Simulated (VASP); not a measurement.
VASP runs on Ta (space group Im-3m) share one base input (PBE GGA, plane waves, VASP's PBE PAW potentials (set 64)) and change the settings named in each case.

### POSCAR
```
Ta
1
   -1.6602260000     1.6602260000     1.6602260000
    1.6602260000    -1.6602260000     1.6602260000
    1.6602260000     1.6602260000    -1.6602260000
Ta
1
Direct
  0.0000000000   0.0000000000   0.0000000000
```

File KPOINTS:
```
Automatic mesh
0
Gamma
18 18 18
0 0 0
```

### INCAR
```
ALGO = Normal
EDIFF = 1E-6
ENCUT = 300
GGA = PE
ISIF = 2
ISMEAR = 1
LASPH = .TRUE.
LCHARG = .FALSE.
LMAXMIX = 6
LREAL = .FALSE.
LWAVE = .FALSE.
NELM = 100
PREC = Accurate
SIGMA = 0.1
SYSTEM = Ta
```

POTCAR, in this order: Ta_pv (PBE.64 set). Program: vasp_std.

```tsv
change	E(σ→0) (eV/atom)	pressure (GPa)	−TS (eV)
base run	-11.8086	-0.77	0.0004
EDIFF = 1E-09, ENCUT = 420, KPOINTS 25×25×25 Γ-centred mesh	-11.8112	[?]	-0.0005
ENCUT = 210, GGA removed, ISMEAR = -1, SIGMA = 0.272, KPOINTS 4×4×4 Γ-centred mesh shifted by (0.5, 0.5, 0.5), POTCAR Ta_pv (LDA.64 set)	-12.9183	-14.80	-0.2612
ENCUT = 210, KPOINTS 8×8×8 Γ-centred mesh	-11.8326	-4.52	0.0015
KPOINTS 4×4×4 Γ-centred mesh	-11.8973	-0.89	-0.0051
ENCUT = 240, GGA removed, SIGMA = 0.136, KPOINTS 2×2×2 Γ-centred mesh, POTCAR Ta_pv (LDA.64 set)	-13.5506	-36.04	-0.0254
ENCUT = 180, ISMEAR = 0, SIGMA = 0.272, KPOINTS 1×1×1 Γ-centred mesh shifted by (0.5, 0.5, 0.5)	-11.7859	-99.89	-0.2883
```

Problem. One entry is withheld; supply it.

Solution. 
- EDIFF = 1E-09, ENCUT = 420, KPOINTS 25×25×25 Γ-centred mesh, pressure (GPa): -0.05

Energies of different potentials or functionals have different zeros.  Unless said otherwise, spin-orbit coupling is left out, though it shifts the bands of the heavy elements here. At 300 eV the pressure can carry a Pulay error.

Left out are runs that ran out of time, are held back, or changed the cell or the kind of run, fixed moments of cells without a moment, rows past the twelfth, gaps on odd meshes, pressures of charged cells and columns that move by less than the noise.

The structure comes from a computed database's Ta entry; how it stands against other phases isn't given here. The cell was not relaxed at this level, its lattice was scaled by up to 2.5 %.
